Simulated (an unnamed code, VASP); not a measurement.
## Cross-check of CdPbO2 between VASP and the unnamed code

One calculation is typed for both programs; each brings its own data sets and cutoff. How far apart do they land? The cell is invented: As first built, before any earlier steps moved the atoms: it takes the EuO structure with some of its atoms replaced by other elements, volume scaled by an estimate. It may not be a known or stable phase. The cell comes out of the VASP series on this material, whose earlier steps may have relaxed, scaled or displaced it; both programs get it as it stands.

Main program and level: unnamed code; plane waves, with VASP 6.6.1 beside it; relaxation of cell and atoms at revPBE and elastic constants at revPBE.

## 1. Set-up

It takes space group P1 (No. 1, triclinic). Conventional cell: a = 3.573 Å, b = 3.583 Å, c = 6.200 Å, α = 73.43°, β = 73.29°, γ = 60.12°. Pb has 6 O at 2.61 to 2.63 Å nearest. Nearest to Cd lie 6 O at 2.43 to 2.48 Å. Nearest to O lie 3 Cd at 2.45 Å and 3 Pb at 2.61 to 2.62 Å. Nearest to O lie 3 Cd at 2.43 to 2.48 Å and 3 Pb at 2.62 to 2.63 Å. As first built, before any earlier steps moved the atoms: sites of the EuO structure (space group 225) filled with other elements, volume scaled by an estimate. Farther neighbours and most contacts between anions are not listed.

As a file:

```cif
data_structure
_symmetry_space_group_name_H-M 'P1'
_symmetry_Int_Tables_number 1
_cell_length_a 3.5727
_cell_length_b 3.5825
_cell_length_c 6.2003
_cell_angle_alpha 73.432
_cell_angle_beta 73.289
_cell_angle_gamma 60.124
_cell_volume 64.94
loop_
_atom_site_label
_atom_site_type_symbol
_atom_site_symmetry_multiplicity
_atom_site_Wyckoff_symbol
_atom_site_fract_x
_atom_site_fract_y
_atom_site_fract_z
_atom_site_occupancy
Pb1 Pb 1 a 0.50173 0.49941 0.50173 1
Cd1 Cd 1 a 0.00099 0.99585 0.00166 1
O1 O 1 a 0.25825 0.25683 0.22673 1
O2 O 1 a 0.73894 0.74596 0.77770 1
```

## 2. VASP: relaxation of cell and atoms, revPBE

The relaxed volume is the usual yardstick between codes: its relative difference is about their pressure difference at one cell divided by the bulk modulus.

Lines of VASP's logs that name or quote its potential files are left out.

File INCAR:

```
SYSTEM = CdPbO2
PREC = Accurate
ENCUT = 520
EDIFF = 1E-06
NELM = 100
ISMEAR = -1
SIGMA = 0.05
LREAL = .FALSE.
ALGO = Normal
GGA = RE
NBANDS = 25
LORBIT = 11
LWAVE = .FALSE.
LCHARG = .FALSE.
KPAR = 2
IBRION = 2
NSW = 60
ISIF = 3
EDIFFG = -0.01
```

File POSCAR:

```
CdPbO2
1.0
    1.8028732746      1.0399087881      5.8548408103
   -1.7796633387      1.0331908436      5.8489000720
    0.0057871063     -2.0613728058      5.8497912698
Pb Cd O
1 1 2
Direct
    0.5005874725      0.5028723775      0.4982743363
    0.0041547155      0.9984925429      0.9990135346
    0.7431749302      0.7418020698      0.7417481565
    0.2540388818      0.2626000098      0.2610619726
```

File KPOINTS:

```
Automatic mesh
0
Gamma
7 7 7
0 0 0
```

The projector-augmented-wave data sets are Pb_d, Cd and O (PBE family, release 64).

Started as:

```
$ mpirun -np 2 vasp_std
```

Numbers of over 12 decimals in the logs are rounded to 6 here.

What it wrote:

```text
[banner, memory and clock lines left out]
running    2 mpi-ranks, on    1 nodes
 distrk:  each k-point on    1 cores,    2 groups
 distr:  one band on    1 cores,    1 groups

 POSCAR found type information on POSCAR PbCdO
 POSCAR found :  3 types and       4 ions
|                                                                             |
|               ----> ADVICE to this user running VASP <----                  |
|                                                                             |
|     You enforced a specific xc type in the INCAR file but a different       |
|     [... a line on the potential file left out ...]
|     I HOPE YOU KNOW WHAT YOU ARE DOING!                                     |
|                                                                             |

 LDA part: xc-table for (Slater+PW92), standard interpolation
 POSCAR, INCAR and KPOINTS ok, starting setup
 FFT: planning ... GRIDC
 FFT: planning ... GRID_SOFT
 FFT: planning ... GRID
 WAVECAR not read
 entering main loop
       N       E                     dE             d eps       ncg     rms          rms(c)
DAV:   1     0.399584176256E+03    0.39958E+03   -0.20310E+04  8656   0.176E+03
DAV:   2     0.157020251005E+02   -0.38388E+03   -0.36883E+03  9514   0.456E+02
DAV:   3    -0.198039232741E+02   -0.35506E+02   -0.34688E+02 10249   0.145E+02
DAV:   4    -0.208101813668E+02   -0.10063E+01   -0.10031E+01  9719   0.263E+01
DAV:   5    -0.208355968586E+02   -0.25415E-01   -0.25406E-01 10472   0.433E+00    0.127E+01
DAV:   6    -0.169153068073E+02    0.39203E+01   -0.22057E+01 12978   0.488E+01    0.916E+00
DAV:   7    -0.166888338810E+02    0.22647E+00   -0.28191E+00  8836   0.156E+01    0.426E+00
DAV:   8    -0.166775026678E+02    0.11331E-01   -0.57275E-01  9242   0.534E+00    0.130E+00
DAV:   9    -0.166648197638E+02    0.12683E-01   -0.50706E-02 11658   0.206E+00    0.331E-01
DAV:  10    -0.166648986074E+02   -0.78844E-04   -0.76568E-03  8873   0.680E-01    0.111E-01
DAV:  11    -0.166652684258E+02   -0.36982E-03   -0.11538E-03 10155   0.221E-01    0.746E-02
DAV:  12    -0.166652748807E+02   -0.64550E-05   -0.11036E-04 10046   0.849E-02    0.390E-02
DAV:  13    -0.166652595031E+02    0.15378E-04   -0.57058E-05  9782   0.484E-02    0.128E-02
DAV:  14    -0.166652604792E+02   -0.97617E-06   -0.41146E-06  9962   0.161E-02
   1 F= -.16665260E+02 E0= -.16665192E+02  d E =-.166653E+02
[... from here on, the cycles between the ionic steps are left out ...]
   2 F= -.16665383E+02 E0= -.16665315E+02  d E =-.122980E-03
   3 F= -.16665590E+02 E0= -.16665523E+02  d E =-.329724E-03
   4 F= -.16665606E+02 E0= -.16665539E+02  d E =-.345315E-03
   5 F= -.16665686E+02 E0= -.16665619E+02  d E =-.805028E-04
   6 F= -.16665702E+02 E0= -.16665635E+02  d E =-.963303E-04
   7 F= -.16665705E+02 E0= -.16665638E+02  d E =-.987582E-04
   8 F= -.16665728E+02 E0= -.16665661E+02  d E =-.234409E-04
 trial-energy change:   -0.000023  1 .order   -0.000025   -0.000031   -0.000019
 step:   2.0105(harm=  2.0105)  dis= 0.00223  next Energy=   -16.665744 (dE=-0.398E-04)
 bond charge predicted
       N       E                     dE             d eps       ncg     rms          rms(c)
DAV:   1    -0.166657187209E+02    0.95106E-05   -0.32904E-02  8689   0.127E+00    0.442E-02
DAV:   2    -0.166657552642E+02   -0.36543E-04   -0.72163E-04 10066   0.217E-01    0.218E-02
DAV:   3    -0.166657478561E+02    0.74082E-05   -0.23437E-05 12219   0.593E-02    0.131E-02
DAV:   4    -0.166657445002E+02    0.33559E-05   -0.74861E-06 10423   0.312E-02    0.511E-03
DAV:   5    -0.166657440212E+02    0.47896E-06   -0.18539E-06  4516   0.121E-02
   9 F= -.16665744E+02 E0= -.16665676E+02  d E =-.394684E-04
 curvature:  -1.79 expect dE=-0.160E-04 dE for cont linesearch -0.485E-06
 trial: gam= 0.03096 g(F)=  0.788E-05 g(S)=  0.104E-05 ort = 0.437E-05 (trialstep = 0.103E+01)
 search vector abs. value=  0.926E-05
 reached required accuracy - stopping structural energy minimisation
```

From OUTCAR (step 2):

```text
ion  position               nearest neighbor table
   1  0.501  0.503  0.498-   3 2.61   4 2.62   4 2.62   3 2.62   3 2.62   4 2.63   2 3.57   2 3.58
                             2 3.58   2 3.59   2 3.59   2 3.59
   2  0.004  0.998  0.999-   4 2.43   4 2.44   3 2.45   3 2.45   3 2.45   4 2.48   1 3.57   1 3.58
                             1 3.58   1 3.59   1 3.59   1 3.59
   3  0.743  0.742  0.742-   2 2.45   2 2.45   2 2.45   1 2.61   1 2.62   1 2.62
   4  0.254  0.263  0.261-   2 2.43   2 2.44   2 2.48   1 2.62   1 2.62   1 2.63

  LATTYP: Found a triclinic cell.
 ALAT       =     3.5825478376
 B/A-ratio  =     0.9972501080
 C/A-ratio  =     1.7344552329
 COS(alpha) =     0.0002745407
 COS(beta)  =     0.2920170429
 COS(gamma) =     0.4981233604

 Subroutine GETGRP returns: Found  1 space group operations
 (whereof  1 operations were pure point group operations)

The static configuration has the point symmetry C_1 .

 Found    172 irreducible k-points:

   k-points           NKPTS =    172   k-points in BZ     NKDIM =    172   number of bands    NBANDS=     25

   dimension x,y,z NGX =    48 NGY =   48 NGZ =   48
   dimension x,y,z NGXF=    96 NGYF=   96 NGZF=   96

   ENCUT  =  520.0 eV  38.22 Ry    6.18 a.u.  11.55 11.53 11.53*2*pi/ulx,y,z

   NELECT =      38.0000    total number of electrons

 k-points in reciprocal lattice and weights: Automatic mesh
   0.00000000  0.00000000  0.00000000       0.003
   0.14285714  0.00000000  0.00000000       0.006
   0.28571429 -0.00000000  0.00000000       0.006
   0.42857143  0.00000000  0.00000000       0.006
  -0.00000000  0.14285714  0.00000000       0.006
   0.14285714  0.14285714  0.00000000       0.006
   0.28571429  0.14285714  0.00000000       0.006
   0.42857143  0.14285714  0.00000000       0.006
  -0.42857143  0.14285714 -0.00000000       0.006
[...]
-0.28571429 -0.14285714  0.42857143       0.006
  -0.14285714 -0.14285714  0.42857143       0.006

 average (electrostatic) potential at core
       1 -92.4824       2 -36.1465       3 -70.1335       4 -70.1347

 E-fermi :   4.5205

 k-point     1 :       0.0000    0.0000    0.0000
  band No.  band energies     occupation
    ...
     15       2.3172      2.00000
     16       2.5262      2.00000
     17       2.5292      2.00000
     18       3.2185      2.00000
     19       3.2262      2.00000
     20       6.1148      0.00000
     21       7.9359      0.00000
     22      11.1931      0.00000
     23      11.2009      0.00000
     24      15.9634      0.00000
    ...

 k-point     2 :       0.1429    0.0000    0.0000
  band No.  band energies     occupation
    ...
     15       2.1848      2.00000
     16       2.4898      2.00000
     17       2.5577      2.00000
     18       3.0744      2.00000
     19       3.2968      2.00000
     20       6.9072      0.00000
     21       7.5116      0.00000
     22      10.2256      0.00000
     23      11.1051      0.00000
     24      14.2142      0.00000
    ...

 k-point     3 :       0.2857   -0.0000    0.0000
  band No.  band energies     occupation
    ...
     15       0.9697      2.00000
     16       2.3609      2.00000
     17       2.4066      2.00000
     18       2.7833      2.00000
     19       3.9742      1.99996
     20       6.7764      0.00000
     21       8.2212      0.00000
     22       9.2093      0.00000
     23      10.7528      0.00000
     24      12.3361      0.00000
    ...

  Total        0.0048381      0.0057414     -0.0036341     -0.0008447      0.0009180      0.0026374
  in kB        0.1193538      0.1416362     -0.0896509     -0.0208371      0.0226462      0.0650633
  external PRESSURE =       0.0571130 kB  Pullay stress =       0.0000000 kB

  energy-cutoff  :      520.00
  volume of cell :       64.95
      direct lattice vectors                 reciprocal lattice vectors
     1.792526156  1.034794074  5.854984980     0.279232271  0.161192612  0.056817856
    -1.787392999  1.032942017  5.853708862    -0.279439782  0.161481743  0.057011720
     0.000962613 -2.065062847  5.853865447     0.000146634 -0.322700863  0.056988378

 POSITION                                       TOTAL-FORCE (eV/Angst)
 -----------------------------------------------------------------------------------
      0.00300      0.00860      8.79280        -0.002201     -0.001902     -0.004225
      1.78899      1.03623      5.86579         0.005804      0.000539      0.004736
      0.00613      0.00296     13.03386        -0.007323     -0.001772     -0.000020
     -0.00326     -0.00121      4.55215         0.003720      0.003134     -0.000492
 -----------------------------------------------------------------------------------
    total drift:                               -0.000510      0.000028     -0.000311

  FREE ENERGIE OF THE ION-ELECTRON SYSTEM (eV)
  ---------------------------------------------------
  free  energy   TOTEN  =       -16.6657440212 eV

  energy  without entropy=      -16.6656088204  energy(sigma->0) =      -16.66567642

 reached required accuracy - stopping structural energy minimisation

 total charge
# of ion       s       p       d       tot
------------------------------------------
    1        1.511   0.449   9.864  11.824
    2        0.324   0.207   9.630  10.160
    3        1.582   3.310   0.000   4.892
    4        1.582   3.310   0.000   4.892
--------------------------------------------------
tot          4.999   7.276  19.494  31.769

[... 3 further parts left out ...]
```

[end of part 1 of 2]

[Lines on the potential files, build, host, timing and source positions are cut from VASP's logs without a mark.]

[Logs are printed without paths, hosts, clocks, repeated set-up lines and the standing remarks that a program may print on its own settings, such as how far it seeks lower states.]

[Hosts, paths, dates, database ids (printed as entryN), source tags and the programs' standing remarks are cut or masked in the printed files.]
